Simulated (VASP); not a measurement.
# Which face does Sr expose?, part 4 of 6

Aim: compare the low-index faces of Sr at one level of theory.

VASP 6.6.1; PBEsol; plane waves and PAW (Sr_sv).

So far. Step 4 (Relaxing the slab, 7 atoms, face Sr(111)): The run ended after 6 ionic steps, 0.005 eV below its first step, once the forces on the free atoms met EDIFFG = -0.03. Step 5 (Potential and states of the slab, 7 atoms, face Sr(111)): The vacuum level lies 2.59 eV above the Fermi level at the upper face; both faces agree, as the slab has next to no dipole.

## (6) Surface relaxation, 7 atoms, face Sr(100)

INCAR

```
SYSTEM = Sr
PREC = Normal
ENCUT = 320
EDIFF = 1E-05
NELM = 120
ISMEAR = 1
SIGMA = 0.15
LREAL = .FALSE.
ALGO = Fast
GGA = PS
NBANDS = 43
LORBIT = 11
LWAVE = .FALSE.
LCHARG = .FALSE.
KPAR = 4
IBRION = 2
NSW = 40
ISIF = 2
EDIFFG = -0.03
POTIM = 0.4
MAXMIX = 40
```

POSCAR

```
Sr
1.0
    4.1814214130      0.0000000000      0.0000000000
    0.0000000000      4.1814214130      0.0000000000
    0.0000000000      0.0000000000     32.7402686166
Sr
7
Direct
    0.0000000000      0.0000000000      0.2290757000
    0.5000000000      0.5000000000      0.3193838000
    0.0000000000      0.0000000000      0.4096919000
    0.5000000000      0.5000000000      0.5000000000
    0.0000000000      0.0000000000      0.5903081000
    0.5000000000      0.5000000000      0.6806162000
    0.0000000000      0.0000000000      0.7709243000
```

KPOINTS

```
Automatic mesh
0
Gamma
7 7 1
0 0 0
```

PAW data sets: Sr_sv (PBE family, release 64).

The run is started by

```
$ mpirun -np 4 vasp_std
```

The log of the run:

```text
[... set-up lines as in an earlier step ...]
 entering main loop
       N       E                     dE             d eps       ncg     rms          rms(c)
DAV:   1     0.315838475788E+03    0.31584E+03   -0.27517E+04  1180   0.910E+02
DAV:   2     0.272966120854E+02   -0.28854E+03   -0.28421E+03   965   0.250E+02
DAV:   3    -0.851026895624E+01   -0.35807E+02   -0.35498E+02  1296   0.490E+01
DAV:   4    -0.127055529101E+02   -0.41953E+01   -0.41761E+01  1456   0.188E+01
DAV:   5    -0.129846957332E+02   -0.27914E+00   -0.27882E+00  1349   0.376E+00    0.343E+01
RMM:   6    -0.139227237003E+02   -0.93803E+00   -0.60289E+00  1046   0.365E+00    0.260E+01
RMM:   7    -0.196726670192E+02   -0.57499E+01   -0.57597E+00  1033   0.412E+00    0.360E+01
RMM:   8    -0.120184541281E+02    0.76542E+01   -0.25167E+00  1035   0.351E+00    0.408E+00
RMM:   9    -0.120206888301E+02   -0.22347E-02   -0.51357E-01  1147   0.147E+00    0.351E+00
RMM:  10    -0.120696096347E+02   -0.48921E-01   -0.20379E-01  1152   0.783E-01    0.410E+00
RMM:  11    -0.120401946823E+02    0.29415E-01   -0.86146E-02  1150   0.510E-01    0.225E+00
RMM:  12    -0.120236233662E+02    0.16571E-01   -0.71996E-02  1149   0.364E-01    0.337E-01
RMM:  13    -0.120274075743E+02   -0.37842E-02   -0.39212E-02  1260   0.214E-01    0.352E-01
RMM:  14    -0.120305508730E+02   -0.31433E-02   -0.30710E-02  1174   0.146E-01    0.415E-01
RMM:  15    -0.120357334209E+02   -0.51825E-02   -0.25133E-02  1134   0.142E-01    0.755E-01
RMM:  16    -0.120354442448E+02    0.28918E-03   -0.15229E-02  1112   0.143E-01    0.585E-01
RMM:  17    -0.120341049129E+02    0.13393E-02   -0.11251E-02  1061   0.122E-01    0.391E-01
RMM:  18    -0.120346293047E+02   -0.52439E-03   -0.73312E-03   937   0.728E-02    0.322E-01
RMM:  19    -0.120348022656E+02   -0.17296E-03   -0.54189E-03  1000   0.715E-02    0.242E-01
RMM:  20    -0.120350508475E+02   -0.24858E-03   -0.46456E-03  1041   0.755E-02    0.151E-01
RMM:  21    -0.120353873812E+02   -0.33653E-03   -0.36001E-03   864   0.518E-02    0.136E-01
RMM:  22    -0.120356983418E+02   -0.31096E-03   -0.28325E-03   776   0.414E-02    0.120E-01
RMM:  23    -0.120359494381E+02   -0.25110E-03   -0.20802E-03   693   0.308E-02    0.114E-01
RMM:  24    -0.120361167273E+02   -0.16729E-03   -0.16949E-03   646   0.253E-02    0.103E-01
RMM:  25    -0.120362574872E+02   -0.14076E-03   -0.13829E-03   651   0.234E-02    0.830E-02
RMM:  26    -0.120363547147E+02   -0.97227E-04   -0.12780E-03   654   0.220E-02    0.602E-02
RMM:  27    -0.120364330300E+02   -0.78315E-04   -0.12574E-03   724   0.286E-02    0.272E-02
RMM:  28    -0.120365373960E+02   -0.10437E-03   -0.10966E-03   521   0.187E-02    0.243E-02
RMM:  29    -0.120366278635E+02   -0.90468E-04   -0.93435E-04   367   0.150E-02    0.250E-02
RMM:  30    -0.120367135241E+02   -0.85661E-04   -0.86508E-04   367   0.140E-02    0.250E-02
[...]
RMM:  44    -0.120373128657E+02   -0.22557E-04   -0.23025E-04   222   0.730E-03    0.373E-02
RMM:  45    -0.120373311311E+02   -0.18265E-04   -0.20956E-04   254   0.736E-03    0.369E-02
RMM:  46    -0.120373483515E+02   -0.17220E-04   -0.19516E-04   271   0.730E-03    0.366E-02
RMM:  47    -0.120373656387E+02   -0.17287E-04   -0.17735E-04   220   0.679E-03    0.375E-02
RMM:  48    -0.120373809808E+02   -0.15342E-04   -0.16699E-04   233   0.672E-03    0.380E-02
RMM:  49    -0.120373929869E+02   -0.12006E-04   -0.15126E-04   257   0.695E-03    0.371E-02
RMM:  50    -0.120374022046E+02   -0.92178E-05   -0.14365E-04   326   0.759E-03    0.347E-02
RMM:  51    -0.120374034532E+02   -0.12486E-05   -0.13975E-04   521   0.968E-03    0.258E-02
RMM:  52    -0.120374153468E+02   -0.11894E-04   -0.12191E-04   266   0.677E-03    0.265E-02
RMM:  53    -0.120374260582E+02   -0.10711E-04   -0.11003E-04   255   0.637E-03    0.271E-02
RMM:  54    -0.120374359430E+02   -0.98848E-05   -0.10353E-04   235   0.606E-03    0.277E-02
RMM:  55    -0.120374449770E+02   -0.90340E-05   -0.93812E-05   224   0.586E-03
   1 F= -.12037445E+02 E0= -.12038065E+02  d E =-.120374E+02
 curvature:   0.00 expect dE= 0.000E+00 dE for cont linesearch  0.000E+00
 trial: gam= 0.00000 g(F)=  0.279E-03 g(S)=  0.000E+00 ort = 0.000E+00 (trialstep = 0.100E+01)
 search vector abs. value=  0.279E-03
 bond charge predicted
       N       E                     dE             d eps       ncg     rms          rms(c)
DAV:   1    -0.120378079229E+02   -0.37198E-03   -0.28812E-02   935   0.663E-01    0.736E-02
RMM:   2    -0.120379880280E+02   -0.18011E-03   -0.75749E-04   943   0.105E-01    0.966E-02
RMM:   3    -0.120379550036E+02    0.33024E-04   -0.12024E-04   983   0.372E-02    0.782E-02
RMM:   4    -0.120379804068E+02   -0.25403E-04   -0.60152E-05   801   0.191E-02    0.774E-02
RMM:   5    -0.120379441555E+02    0.36251E-04   -0.28424E-05   658   0.152E-02    0.696E-02
RMM:   6    -0.120379494777E+02   -0.53222E-05   -0.18191E-05   557   0.106E-02
   2 F= -.12037949E+02 E0= -.12038559E+02  d E =-.504501E-03
[...]
3 F= -.12038485E+02 E0= -.12039310E+02  d E =-.103975E-02
 curvature:  -2.84 expect dE=-0.286E-03 dE for cont linesearch -0.276E-03
 ZBRENT: increasing intervall
 opt :  10.0000  next Energy=   -12.038921 (dE=-0.148E-02)
 bond charge predicted
       N       E                     dE             d eps       ncg     rms          rms(c)
DAV:   1    -0.120374444376E+02    0.10430E-02   -0.97991E-01   896   0.396E+00    0.279E-01
RMM:   2    -0.120394320742E+02   -0.19876E-02   -0.18873E-02   929   0.568E-01    0.281E-01
RMM:   3    -0.120398140221E+02   -0.38195E-03   -0.28315E-03  1273   0.187E-01    0.294E-01
RMM:   4    -0.120400424009E+02   -0.22838E-03   -0.11284E-03  1189   0.924E-02    0.303E-01
RMM:   5    -0.120403033093E+02   -0.26091E-03   -0.53845E-04  1088   0.596E-02    0.323E-01
RMM:   6    -0.120401091031E+02    0.19421E-03   -0.22730E-04   994   0.416E-02    0.305E-01
RMM:   7    -0.120396842545E+02    0.42485E-03   -0.19335E-04  1046   0.350E-02    0.269E-01
RMM:   8    -0.120396098743E+02    0.74380E-04   -0.11602E-04   870   0.265E-02    0.268E-01
RMM:   9    -0.120396171877E+02   -0.73133E-05   -0.51960E-05   656   0.179E-02
   4 F= -.12039617E+02 E0= -.12040676E+02  d E =-.217221E-02
 curvature:  -4.48 expect dE=-0.156E-03 dE for cont linesearch -0.135E-05
 trial: gam= 0.09156 g(F)=  0.348E-04 g(S)=  0.000E+00 ort = 0.917E-05 (trialstep = 0.280E+01)
 search vector abs. value=  0.388E-04
 reached required accuracy - stopping structural energy minimisation
```

It took 60 s on 4 MPI ranks of AMD EPYC 9R45, shared host; peak memory 1 GiB; 3.9 min of CPU time.

OUTCAR, selected parts (step 6):

```text
   k-points           NKPTS =     10   k-points in BZ     NKDIM =     10   number of bands    NBANDS=     43

   ENCUT  =  320.0 eV  23.52 Ry    4.85 a.u.   6.10  6.10 47.75*2*pi/ulx,y,z

   NELECT =      70.0000    total number of electrons

 E-fermi :   0.2413

 k-point     1 :       0.0000    0.0000    0.0000
  band No.  band energies     occupation
    ...
     31      -2.7983      2.00000
     32      -2.2595      2.00000
     33      -1.6338      2.00000
     34      -1.0543      2.00000
     35      -0.6412      2.00000
     36       0.5432     -0.01534
     37       0.6640     -0.00050
     38       0.6654     -0.00047
     39       0.6756     -0.00033
     40       0.8682     -0.00000
    ...

  Total       -0.6060550     -0.6060550      0.2318018      0.0000000      0.0000000      0.0000000
  in kB       -1.6962604     -1.6962604      0.6487798      0.0000000      0.0000000      0.0000000
  external PRESSURE =      -0.9145803 kB  Pullay stress =       0.0000000 kB

 POSITION                                       TOTAL-FORCE (eV/Angst)
 -----------------------------------------------------------------------------------
      0.00000      4.18142      7.50912         0.000000      0.000000      0.015138
      2.09071      2.09071     10.43550        -0.000000      0.000000      0.002668
      0.00000      4.18142     13.41585        -0.000000     -0.000000     -0.014628
      2.09071      2.09071     16.37013        -0.000000      0.000000      0.000000
      0.00000      4.18142     19.32441        -0.000000      0.000000      0.014628
      2.09071      2.09071     22.30477        -0.000000      0.000000     -0.002668
      4.18142      0.00000     25.23115        -0.000000      0.000000     -0.015138
 -----------------------------------------------------------------------------------
    total drift:                               -0.000000      0.000000     -0.000000

  FREE ENERGIE OF THE ION-ELECTRON SYSTEM (eV)
  ---------------------------------------------------
  free  energy   TOTEN  =       -12.0396171877 eV

  energy  without entropy=      -12.0427922284  energy(sigma->0) =      -12.04067553

[... 1 part as in an earlier step ...]

[... 15 further parts left out ...]
```

The run keeps the 16 symmetry operations of its start, so it cannot find a distortion of lower symmetry.

Relaxation path:

```csv
step,energy less that of the first step (eV),largest force (eV/Å)
1,0.0000,0.0550
2,-0.0005,0.0520
3,-0.0010,0.0324
4,-0.0022,0.0151
```

The atoms that moved most (Å):

```csv
atom,dx,dy,dz,length
Sr2,0.000,0.000,-0.021,0.021
Sr6,0.000,0.000,0.021,0.021
Sr1,0.000,0.000,0.009,0.009
Sr7,0.000,0.000,-0.009,0.009
```

Final coordinates:

```xyz
7
Lattice="4.1814 0.0000 0.0000 0.0000 4.1814 0.0000 0.0000 0.0000 32.7403" Properties=species:S:1:pos:R:3
Sr    0.0000    0.0000    7.5091
Sr    2.0907    2.0907   10.4355
Sr    0.0000    0.0000   13.4159
Sr    2.0907    2.0907   16.3701
Sr    0.0000    0.0000   19.3244
Sr    2.0907    2.0907   22.3048
Sr    0.0000    0.0000   25.2312
```

Numbers from this step:

```
electronic cycles       : 81
free energy (TOTEN)     : -12.04 eV
energy at zero smearing : -12.04 eV
Fermi energy            : 0.2413 eV
```

The run ended after 4 ionic steps, 0.002 eV below its first step, once the forces on the free atoms met EDIFFG = -0.03.

[end of part 4 of 6]

[Lines on the potential files, build, host, timing and source positions are cut from VASP's logs without a mark.]

[Logs are printed without paths, hosts, clocks, repeated set-up lines and the standing remarks that a program may print on its own settings, such as how far it seeks lower states.]

[Hosts, paths, dates, database ids (printed as entryN), source tags and the programs' standing remarks are cut or masked in the printed files.]

[Runs that stopped without an error message from VASP are left out.]

[In band tables of VASP the shares of atoms and orbitals are scaled to a sum of 1 inside the atoms' spheres.]
